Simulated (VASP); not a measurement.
Calculation: r2SCAN meta-GGA, VASP's PBE PAW potentials (set 64) (plane waves; VASP 6.6.1).

VASP ran on this input.

POSCAR:
```
SrTe
4.6490190
  0.0000000000   0.7071067298   0.7071067298
  0.7071067298   0.0000000000   0.7071067298
  0.7071067298   0.7071067298   0.0000000000
Sr Te
1 1
direct
  0.0000000000   0.0000000000   0.0000000000
  0.5000000000   0.5000000000   0.5000000000
```

### KPOINTS
```
Regular mesh
0
G
 7 7 7
0 0 0
```

INCAR:
```
SYSTEM = SrTe
PREC = Accurate
ENCUT = 520
EDIFF = 1E-7
NELM = 100
ALGO = Normal
LREAL = .FALSE.
LASPH = .TRUE.
ISMEAR = 0
SIGMA = 0.05
METAGGA = R2SCAN
LMIXTAU = .TRUE.
LMAXMIX = 4
LWAVE = .FALSE.
LCHARG = .FALSE.
ISIF = 2
```

POTCAR, in this order: Sr_sv Te (PBE.64 set). Program: vasp_std.

The run wrote:

File OSZICAR:
```
       N       E                     dE             d eps       ncg     rms          rms(c)
DAV:   1     0.349643568228E+02    0.34964E+02   -0.72971E+03   480   0.120E+03
DAV:   2    -0.440061990317E+02   -0.78971E+02   -0.74181E+02   596   0.217E+02
DAV:   3    -0.484647416401E+02   -0.44585E+01   -0.44183E+01   728   0.460E+01
DAV:   4    -0.486834818922E+02   -0.21874E+00   -0.21825E+00   708   0.877E+00
DAV:   5    -0.486872180422E+02   -0.37362E-02   -0.37355E-02   668   0.113E+00    0.147E+01
DAV:   6    -0.442327933773E+02    0.44544E+01   -0.18876E+00   668   0.852E+00    0.993E+00
DAV:   7    -0.454696615182E+02   -0.12369E+01   -0.92142E-01   700   0.957E+00    0.178E+00
DAV:   8    -0.451387593093E+02    0.33090E+00   -0.66099E-01   628   0.700E+00    0.249E+00
DAV:   9    -0.445052737957E+02    0.63349E+00   -0.21221E-01   520   0.482E+00    0.830E-01
DAV:  10    -0.445190466503E+02   -0.13773E-01   -0.78469E-02   532   0.305E+00    0.969E-01
DAV:  11    -0.444944957146E+02    0.24551E-01   -0.16455E-02   568   0.153E+00    0.587E-01
DAV:  12    -0.445553904759E+02   -0.60895E-01   -0.22913E-02   508   0.170E+00    0.227E-01
DAV:  13    -0.445605920178E+02   -0.52015E-02   -0.12192E-03   628   0.379E-01    0.202E-01
DAV:  14    -0.445636628921E+02   -0.30709E-02   -0.16203E-03   544   0.467E-01    0.133E-01
DAV:  15    -0.445636477829E+02    0.15109E-04   -0.19067E-04   664   0.157E-01    0.742E-02
DAV:  16    -0.445636426603E+02    0.51226E-05   -0.46598E-05   608   0.784E-02    0.588E-02
DAV:  17    -0.445637095905E+02   -0.66930E-04   -0.17386E-05   632   0.481E-02    0.278E-02
DAV:  18    -0.445637288446E+02   -0.19254E-04   -0.22910E-05   768   0.522E-02    0.139E-02
DAV:  19    -0.445637198864E+02    0.89581E-05   -0.31365E-06   632   0.210E-02    0.114E-02
DAV:  20    -0.445637356469E+02   -0.15760E-04   -0.10397E-05   536   0.406E-02    0.586E-03
DAV:  21    -0.445637359727E+02   -0.32576E-06   -0.73597E-07   780   0.843E-03    0.254E-03
DAV:  22    -0.445637356878E+02    0.28486E-06   -0.90836E-08   416   0.424E-03    0.301E-03
DAV:  23    -0.445637359558E+02   -0.26805E-06   -0.12727E-07   412   0.498E-03    0.107E-03
DAV:  24    -0.445637358599E+02    0.95945E-07   -0.10500E-07   400   0.338E-03
   1 F= -.44563736E+02 E0= -.44563736E+02  d E =-.739530E-11
```

OUTCAR:
```
------------------------ aborting loop because EDIFF is reached ----------------------------------------
  FORCE on cell =-STRESS in cart. coord.  units (eV):
  Direction    XX          YY          ZZ          XY          YZ          ZX
  --------------------------------------------------------------------------------------
  Total        1.0927850      1.0927850      1.0927850      0.0000000      0.0000000     -0.0000000
  in kB       24.6420278     24.6420278     24.6420278      0.0000000      0.0000000     -0.0000000
  external PRESSURE =      24.6420278 kB  Pullay stress =       0.0000000 kB
  volume of cell :       71.05
      direct lattice vectors                 reciprocal lattice vectors
     0.000000000  3.287352622  3.287352622    -0.152098073  0.152098073  0.152098073
     3.287352622  0.000000000  3.287352622     0.152098073 -0.152098073  0.152098073
     3.287352622  3.287352622  0.000000000     0.152098073  0.152098073 -0.152098073
 POSITION                                       TOTAL-FORCE (eV/Angst)
 -----------------------------------------------------------------------------------
      0.00000      0.00000      0.00000         0.000000      0.000000      0.000000
      3.28735      3.28735      3.28735        -0.000000     -0.000000     -0.000000
 -----------------------------------------------------------------------------------
    total drift:                                0.000000      0.000000      0.000000
  FREE ENERGIE OF THE ION-ELECTRON SYSTEM (eV)
  ---------------------------------------------------
  free  energy   TOTEN  =       -44.5637358599 eV

  energy  without entropy=      -44.5637358599  energy(sigma->0) =      -44.56373586
```
(Selected blocks of OUTCAR.)

The compound is SrTe in the rock salt structure. This cell is one point of a volume scan, at 0.94 of the reference volume.
